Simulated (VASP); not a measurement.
# Pa (I4/mmm) in VASP: notebook

Pa is run at these levels: PBE; tasks: single point.

Program: VASP 6.6.1. These are calculated values, not measurements. Logs are shortened: lines on timing, memory, paths and dates and some standing lists are left out, and cuts for length are marked.

## Step 1: The cell of the first run

It takes space group I4/mmm (No. 139, tetragonal). The conventional cell has a = 4.198 Å, b = 4.198 Å, c = 3.144 Å, α = 90.00°, β = 90.00°, γ = 90.00°. Pa (site symmetry 4/mmm) has 14 Pa at 3.14 to 4.20 Å within 4.2 Å.

## Step 2: Single point, PBE (27.70 Å³/atom)

The input, INCAR:

```
SYSTEM = Pa
PREC = Accurate
ENCUT = 520
EDIFF = 1E-6
ISMEAR = 0
SIGMA = 0.15
LREAL = .False.
LASPH = .True.
NELM = 100
ALGO = Normal
ISIF = 2
LWAVE = .False.
LCHARG = .False.
GGA = PE
NBANDS = 12
```

The input, KPOINTS:

```
Automatic mesh
0
Gamma
  20 20 20
  0 0 0
```

The input, POSCAR:

```
Pa
1.0
   -2.0990596365      2.0990596365      1.5719857618
    2.0990596365     -2.0990596365      1.5719857618
    2.0990596365      2.0990596365     -1.5719857618
Pa
1
Direct
    0.0000000000      0.0000000000      0.0000000000
```

Potentials or basis: VASP PAW PBE potentials, release 64 (Pa).

On the command line:

```sh
$ cat potpaw_PBE.64/Pa/POTCAR > POTCAR
$ mpirun -np 1 vasp_std > vasp.out
```

OUTCAR:

```text
SYSTEM = Pa
   PREC = Accurate
   ENCUT = 520
   EDIFF = 1E-6
   ISMEAR = 0
   LREAL = .False.
   LASPH = .True.
   NELM = 100
   ISIF = 2
   GGA = PE

 ion  position               nearest neighbor table
   1  0.000  0.000  0.000-

  LATTYP: Found a body centered tetragonal cell.
 ALAT       =     4.1981192730
 C/A-ratio  =     0.7489000000

  Lattice vectors:

 A1 = (  -2.0990596365,   2.0990596365,   1.5719857618)
 A2 = (   2.0990596365,  -2.0990596365,   1.5719857618)
 A3 = (   2.0990596365,   2.0990596365,  -1.5719857618)

Analysis of symmetry for initial positions (statically):
=====================================================================
 Subroutine PRICEL returns:
 Original cell was already a primitive cell.

 Routine SETGRP: Setting up the symmetry group for a
 body centered tetragonal supercell.

 Subroutine GETGRP returns: Found 16 space group operations
 (whereof 16 operations were pure point group operations)
 out of a pool of 16 trial point group operations.

The static configuration has the point symmetry D_4h.

Analysis of symmetry for dynamics (positions and initial velocities):
=====================================================================
 Subroutine PRICEL returns:
 Original cell was already a primitive cell.

 Routine SETGRP: Setting up the symmetry group for a
 body centered tetragonal supercell.

 Subroutine GETGRP returns: Found 16 space group operations
 (whereof 16 operations were pure point group operations)
 out of a pool of 16 trial point group operations.

The dynamic configuration has the point symmetry D_4h.

 Subroutine INISYM returns: Found 16 space group operations
 (whereof 16 operations are pure point group operations),
 and found     1 'primitive' translations

----------------------------------------------------------------------------------------

                                     Primitive cell

  volume of cell :      27.7050

  direct lattice vectors                    reciprocal lattice vectors
    -2.099059636  2.099059636  1.571985762     0.000000000  0.238201903  0.318069039
     2.099059636 -2.099059636  1.571985762     0.238201903  0.000000000  0.318069039
     2.099059636  2.099059636 -1.571985762     0.238201903  0.238201903  0.000000000

  length of vectors
     3.359053728  3.359053728  3.359053728     0.397376471  0.397376471  0.336868362

  position of ions in fractional coordinates (direct lattice)
     0.000000000  0.000000000  0.000000000

  ion indices of the primitive-cell ions
   primitive index   ion index
                 1           1

----------------------------------------------------------------------------------------

 KPOINTS: Automatic mesh

Automatic generation of k-mesh.
 Grid dimensions read from file:
 generate k-points for:   20   20   20

 Generating k-lattice:

  Cartesian coordinates                     Fractional coordinates (reciprocal lattice)
     0.000000000  0.011910095  0.015903452     0.050000000  0.000000000  0.000000000
     0.011910095  0.000000000  0.015903452     0.000000000  0.050000000  0.000000000
     0.011910095  0.011910095  0.000000000     0.000000000  0.000000000  0.050000000

  Length of vectors
     0.019868824  0.019868824  0.016843418

  Shift w.r.t. Gamma in fractional coordinates (k-lattice)
     0.000000000  0.000000000  0.000000000

 Subroutine IBZKPT returns following result:
 ===========================================

 Found    641 irreducible k-points:

 Following reciprocal coordinates:
            Coordinates               Weight
  0.000000  0.000000  0.000000      1.000000
  0.050000 -0.000000  0.000000      8.000000
  0.100000 -0.000000  0.000000      8.000000
  0.150000 -0.000000  0.000000      8.000000
  0.200000 -0.000000  0.000000      8.000000
  0.250000 -0.000000  0.000000      8.000000
[... 16 lines left out ...]
 -0.400000  0.050000  0.000000     16.000000
 -0.350000  0.050000 -0.000000     16.000000
 [... further k-points ...]
   k-points           NKPTS =    641   k-points in BZ     NKDIM =    641   number of bands    NBANDS=     12
   number of dos      NEDOS =    301   number of ions     NIONS =      1
   total plane-waves  NPLWV =  21952
   dimension x,y,z NGX =    28 NGY =   28 NGZ =   28
   dimension x,y,z NGXF=    56 NGYF=   56 NGZF=   56
   ions per type =               1
   NGX,Y,Z   is equivalent  to a cutoff of  13.86, 13.86, 13.86 a.u.
   NGXF,Y,Z  is equivalent  to a cutoff of  27.72, 27.72, 27.72 a.u.
 SYSTEM =  Pa
   PREC   = accura    normal or accurate (medium, high low for compatibility)
   ISTART =      0    job   : 0-new  1-cont  2-samecut
   ICHARG =      2    charge: 1-file 2-atom 10-const
   ISPIN  =      1    spin polarized calculation?
   LNONCOLLINEAR =      F non collinear calculations
   LSORBIT =      F    spin-orbit coupling
   LASPH  =      T    aspherical Exc in radial PAW
   ENCUT  =  520.0 eV  38.22 Ry    6.18 a.u.   6.25  6.25  6.25*2*pi/ulx,y,z
   NELM   =    100;   NELMIN=  2; NELMDL= -5     # of ELM steps
   EDIFF  = 0.1E-05   stopping-criterion for ELM
   LREAL  =      F    real-space projection
[... 7 lines left out ...]
   TEBEG  =    0.0;   TEEND  =   0.0 temperature during run
   PSTRESS=    0.0 pullay stress
   NELECT =      13.0000    total number of electrons
   NUPDOWN=      -1.0000    fix difference up-down
   EMIN   =  10.00;   EMAX   =-10.00  energy-range for DOS
   EFERMI =   0.00;   METHOD = LEGACY
   ISMEAR =     0;   SIGMA  =   0.15  broadening in eV -4-tet -1-fermi 0-gaus
   EFERMI_NEDOS =   21; number of points for ismear=-14 and -15
   IALGO  =     38    algorithm
   IMIX   =      4    mixing-type and parameters
     AMIX     =   0.40;   BMIX     =  1.00
     AMIX_MAG =   1.60;   BMIX_MAG =  1.00
  volume/ion in A,a.u.               =      27.70       186.96
  Fermi-wavevector in a.u.,A,eV,Ry     =   1.272145  2.404005 22.019023  1.618353
  Thomas-Fermi vector in A             =   2.405039
   LORBIT       =      0    0 simple, 1 ext, 2 COOP (PROOUT), +10 PAW based schemes
   GGA     = PE    functional components
   LHFCALC =     F    Hartree Fock is set to
   AEXX    =    0.0000 exact exchange contribution
   IVDW    =     0    specifies the selected vdW correction
   LEPSILON=     F    determine dielectric tensor
   LRPA    =     F    only Hartree local field effects (RPA)
 non-spin polarized calculation
 Gauss-broadening in eV      SIGMA  =   0.15
  energy-cutoff  :      520.00
  volume of cell :       27.70
 maximum number of plane-waves:       758
 NGX is ok and might be reduce to    28
   NGX = 13   NGY = 13   NGZ = 13

 number of electron      13.0000000 magnetization

 Free energy of the ion-electron system (eV)
  ---------------------------------------------------
  ext. energy  EPLUGINS =         0.00000000
  ---------------------------------------------------
  free energy    TOTEN  =        -9.27606073 eV

  energy without entropy =       -9.24662434  energy(sigma->0) =       -9.26134254

 E-fermi :  11.3115     XC(G=0): -11.6163

 val. band max:       11.3112587872   @ k =  -0.4000  -0.4000   0.2500
 cond. band min:      11.3131260427   @ k =   0.1500   0.0500   0.0000
 fundamental gap:      0.0018672555
 Fermi energy:        11.3114522087

 k-point     1 :       0.0000    0.0000    0.0000
  band No.  band energies     occupation
      1     -30.7498      2.00000
      2      -5.8593      2.00000
      3      -5.8593      2.00000
      4      -5.0163      2.00000
      5       6.6707      2.00000
      6      10.6871      2.00000
      7      11.0966      1.95719
      8      11.0966      1.95719
      9      12.2638      0.00000
     10      12.7733      0.00000
     11      12.7733      0.00000
     12      12.8773      0.00000

 k-point     2 :       0.0500   -0.0000    0.0000
  band No.  band energies     occupation
      1     -30.7389      2.00000
      2      -5.8894      2.00000
      3      -5.8791      2.00000
      4      -5.1195      2.00000
      5       6.8359      2.00000
      6      10.6894      2.00000
      7      11.0485      1.98684
      8      11.1055      1.94786
      9      12.2470      0.00000
     10      12.7384      0.00000
     11      12.7858      0.00000
     12      12.8422      0.00000

 k-point     3 :       0.1000   -0.0000    0.0000
  band No.  band energies     occupation
      1     -30.7069      2.00000
      2      -5.9986      2.00000
      3      -5.9359      2.00000
      4      -5.3814      2.00000
      5       7.2926      2.00000
      6      10.6596      2.00000
      7      10.9275      1.99971
      8      11.1602      1.84600
      9      12.1975      0.00000
     10      12.6705      0.00000
     11      12.7638      0.00000
     12      12.8229      0.00000

 k-point     4 :       0.1500   -0.0000    0.0000
  band No.  band energies     occupation
      1     -30.6566      2.00000
      2      -6.2637      2.00000
      3      -6.0227      2.00000
      4      -5.6556      2.00000
      5       7.9249      2.00000
      6      10.5521      2.00000
      7      10.8056      2.00000
      8      11.2852      1.19563
      9      12.1159      0.00000
     10      12.5802      0.00000
     11      12.7141      0.00000
     12      12.8818      0.00000

 k-point     5 :       0.2000   -0.0000    0.0000
  band No.  band energies     occupation
      1     -30.5924      2.00000
      2      -6.7139      2.00000
      3      -6.1293      2.00000
      4      -5.8318      2.00000
      5       8.5164      2.00000
      6      10.3798      2.00000
      7      10.8346      1.99999
      8      11.4470      0.20117
      9      12.0088      0.00000
     10      12.4666      0.00000
     11      12.7357      0.00000
     12      12.9550      0.00000

 k-point     6 :       0.2500   -0.0000    0.0000
  band No.  band energies     occupation
      1     -30.5202      2.00000
      2      -7.2341      2.00000
      3      -6.2443      2.00000
      4      -5.9524      2.00000
      5       8.7840      2.00000
      6      10.1747      2.00000
      7      11.2091      1.66561
      8      11.6063      0.00544
      9      11.8922      0.00000
     10      12.3719      0.00000
     11      12.8071      0.00000
     12      13.0317      0.00000

 k-point     7 :       0.3000   -0.0000    0.0000
  band No.  band energies     occupation
      1     -30.4467      2.00000
      2      -7.7338      2.00000
      3      -6.3560      2.00000
      4      -6.0491      2.00000
      5       8.7228      2.00000
      6       9.9664      2.00000
      7      11.6987      0.00026
      8      11.7420      0.00005
      9      11.8587      0.00000
     10      12.3558      0.00000
     11      12.9105      0.00000
     12      13.1024      0.00000

 k-point     8 :       0.3500   -0.0000    0.0000
  band No.  band energies     occupation
      1     -30.3794      2.00000
      2      -8.1628      2.00000
      3      -6.4541      2.00000
      4      -6.1274      2.00000
      5       8.5385      2.00000
      6       9.7796      2.00000
      7      11.6425      0.00180
      8      11.8473      0.00000
      9      12.0653      0.00000
     10      12.5993      0.00000
     11      13.0275      0.00000
     12      13.1608      0.00000
[... 166 lines left out ...]
 k-point    20 :       0.4500    0.0500    0.0000
  band No.  band energies     occupation
      1     -30.2780      2.00000
      2      -8.7449      2.00000
      3      -6.6038      2.00000
      4      -6.2548      2.00000
      5       8.2596      2.00000
      6       9.5504      2.00000
      7      11.4752      0.12257
      8      11.9694      0.00000
      9      12.0595      0.00000
     10      13.0425      0.00000
     11      13.2281      0.00000
     12      13.2558      0.00000

 k-point    21 :       0.5000    0.0500    0.0000
  band No.  band energies     occupation
      1     -30.2840      2.00000
      2      -8.7053      2.00000
      3      -6.6169      2.00000
      4      -6.2503      2.00000
      5       8.2797      2.00000
      6       9.5797      2.00000
      7      11.5007      0.07433
      8      11.9870      0.00000
      9      12.0734      0.00000
     10      13.0196      0.00000
     11      13.2170      0.00000
     12      13.2499      0.00000

 k-point    22 :      -0.4500    0.0500   -0.0000
  band No.  band energies     occupation
      1     -30.3132      2.00000
      2      -8.5327      2.00000
      3      -6.5973      2.00000
      4      -6.2185      2.00000
      5       8.3853      2.00000
      6       9.6690      2.00000
      7      11.5614      0.01846
      8      11.9701      0.00000
      9      12.0973      0.00000
     10      12.9146      0.00000
     11      13.1416      0.00000
     12      13.2341      0.00000

 k-point    23 :      -0.4000    0.0500    0.0000
  band No.  band energies     occupation
      1     -30.3625      2.00000
      2      -8.2387      2.00000
      3      -6.5449      2.00000
      4      -6.1607      2.00000
      5       8.5595      2.00000
      6       9.8107      2.00000
      7      11.6498      0.00142
      8      11.9189      0.00000
      9      12.1312      0.00000
     10      12.6709      0.00000
     11      13.0346      0.00000
     12      13.2074      0.00000

 k-point    24 :      -0.3500    0.0500   -0.0000
  band No.  band energies     occupation
      1     -30.4265      2.00000
      2      -7.8442      2.00000
      3      -6.4610      2.00000
      4      -6.0793      2.00000
      5       8.7616      2.00000
      6       9.9918      2.00000
      7      11.7197      0.00012
      8      11.8402      0.00000
      9      12.1251      0.00000
     10      12.2998      0.00000
     11      12.9161      0.00000
     12      13.1626      0.00000

 [... further k-points ...]

------------------------ aborting loop because EDIFF is reached ----------------------------------------

  FORCE on cell =-STRESS in cart. coord.  units (eV):
  Direction    XX          YY          ZZ          XY          YZ          ZX
  --------------------------------------------------------------------------------------
  -------------------------------------------------------------------------------------
  Total       -1.9699379     -1.9699379     -0.0081155      0.0000000      0.0000000      0.0000000
  in kB     -113.9213065   -113.9213065     -0.4693214      0.0000000      0.0000000      0.0000000
  external PRESSURE =     -76.1039782 kB  Pullay stress =       0.0000000 kB

 VOLUME and BASIS-vectors are now :
 -----------------------------------------------------------------------------
  energy-cutoff  :      520.00
  volume of cell :       27.70
      direct lattice vectors                 reciprocal lattice vectors
    -2.099059636  2.099059636  1.571985762     0.000000000  0.238201903  0.318069039
     2.099059636 -2.099059636  1.571985762     0.238201903  0.000000000  0.318069039
     2.099059636  2.099059636 -1.571985762     0.238201903  0.238201903  0.000000000

 POSITION                                       TOTAL-FORCE (eV/Angst)
 -----------------------------------------------------------------------------------
      0.00000      0.00000      0.00000        -0.000000      0.000000      0.000000
 -----------------------------------------------------------------------------------
    total drift:                                0.000000      0.000000     -0.000000

  FREE ENERGIE OF THE ION-ELECTRON SYSTEM (eV)
  ---------------------------------------------------
  free  energy   TOTEN  =        -9.2760607315 eV

  energy  without entropy=       -9.2466243394  energy(sigma->0) =       -9.26134254
```

Run time: 5.4 min. Hardware: 1 thread of AMD EPYC 7R43 (Zen 3), shared host; peak memory 0.35 GiB.

What came out:

```yaml
Free_energy: -9.2761 eV
Pressure: -7.6 GPa
Band_gap_on_the_k_mesh: zero (an odd number of electrons rules out a gap without spin polarisation)
```

Levels at points of the mesh, in eV from the Fermi level:
| k point | band 2 | band 3 | band 4 | band 5 | band 6 | band 7 | band 8 | band 9 | band 10 | band 11 |
| --- | --- | --- | --- | --- | --- | --- | --- | --- | --- | --- |
| (0.00, 0.00, 0.00) | -17.17 | -17.17 | -16.33 | -4.64 | -0.62 | -0.21 | -0.21 | 0.95 | 1.46 | 1.46 |
| (0.50, 0.00, 0.00) | -20.07 | -17.91 | -17.55 | -3.13 | -1.80 | 0.18 | 0.67 | 0.76 | 1.73 | 1.93 |
| (0.50, 0.50, 0.00) | -19.87 | -16.94 | -16.80 | -2.75 | -0.36 | 0.19 | 1.22 | 1.42 | 1.44 | 1.68 |
| (0.50, 0.50, 0.50) | -19.29 | -19.29 | -17.31 | -3.44 | -2.65 | 0.77 | 0.91 | 0.91 | 1.53 | 1.75 |

Caveat: the stress differs along the axes, from -11 to -0 GPa; spin-orbit coupling is left out, which moves the levels of the heavy elements.

## Step 3: Single point, PBE (26.71 Å³/atom)

This run uses another cell than the first one, of 26.71 Å³/atom.

The input, INCAR:

```
ALGO = Normal
EDIFF = 1E-6
ENCUT = 520
GGA = PE
ISIF = 2
ISMEAR = 0
LASPH = T
LCHARG = F
LREAL = F
LWAVE = F
NBANDS = 12
NELM = 100
PREC = Accurate
SIGMA = 0.15
```

The input, KPOINTS:

```
k-points
0
Gamma
  20 20 20
```

The input, POSCAR:

```
Pa
1.0
   -1.9762339450      1.9762339450      1.7096399859
    1.9762339450     -1.9762339450      1.7096399859
    1.9762339450      1.9762339450     -1.7096399859
Pa
1
Direct
    0.0000000000      0.0000000000      0.0000000000
```

Potentials or basis: VASP PAW PBE potentials, release 64 (Pa).

On the command line:

```sh
$ cat potpaw_PBE.64/Pa/POTCAR > POTCAR
$ mpirun -np 1 vasp_std > vasp.out
```

Wall time 3.9 min (1 thread of AMD EPYC 7R43 (Zen 3), shared host); peak memory 0.32 GiB.

The run converged. Its results:

```yaml
Free_energy: -9.3385 eV
Pressure: -6.0 GPa
Band_gap_on_the_k_mesh: zero (an odd number of electrons rules out a gap without spin polarisation)
```

Stress tensor (GPa, compression positive):
```
 -3.10   0.00   0.00
  0.00  -3.10   0.00
  0.00   0.00 -11.72
```

Levels at points of the mesh, in eV from the Fermi level:
| k point | band 5 | band 6 | band 7 | band 8 | band 9 | band 10 |
| --- | --- | --- | --- | --- | --- | --- |
| (0.00, 0.00, 0.00) | -4.76 | -0.24 | -0.24 | 0.27 | 0.39 | 1.76 |
| (0.50, 0.00, 0.00) | -3.32 | -1.59 | 0.11 | 0.83 | 0.86 | 1.66 |
| (0.50, 0.50, 0.00) | -3.06 | -0.29 | 0.30 | 0.53 | 0.98 | 1.63 |
| (0.50, 0.50, 0.50) | -3.62 | -3.16 | 0.40 | 0.99 | 0.99 | 1.15 |

Caveat: the stress differs along the axes, from -12 to -3 GPa; spin-orbit coupling is left out, which moves the levels of the heavy elements.
